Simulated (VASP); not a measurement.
TiAl (space group Pm-3m): computed properties

All values below come from r2SCAN meta-GGA, VASP's PBE PAW potentials (set 64) (plane waves; VASP).

```yaml
space_group: Pm-3m (221)
cell: a = b = c = 3.1699 Å, α = β = γ = 90.00°
volume_per_atom: 15.93 Å³/atom
band gap (over mesh and band path): none (metal, semimetal or under 0.01 eV)
band_gap_with_spin_orbit_coupling: none (metallic)
density: 3.90 g/cm³
optical Γ-point spectrum: 330 (×3) cm⁻¹
C11: 107 GPa
C12: 128 GPa
C44: 85.0 GPa
```

```yaml
crystal:
  lattice:
    - [3.16987, 0.00000, 0.00000]
    - [0.00000, 3.16987, 0.00000]
    - [0.00000, 0.00000, 3.16987]
  atoms:
    - { symbol: Ti, position: [0.00000, 0.00000, 0.00000] }
    - { symbol: Al, position: [0.50000, 0.50000, 0.50000] }
```

Finite-difference elastic constants of metals are sensitive to mesh and smearing; shear constants can be off by tens of GPa.

The structure comes from a computed database's TiAl entry (Pm-3m); how it stands against other phases isn't given here. It was relaxed first. Symmetry was kept, so distortions that lower it aren't found. C11 comes out below C12, so at this level the cubic cell is mechanically unstable to a tetragonal shear and is held only by its symmetry; TiAl's usual phase is the tetragonal L1₀ one. The electron count is odd and the run is not spin-polarised, which forces a metal.
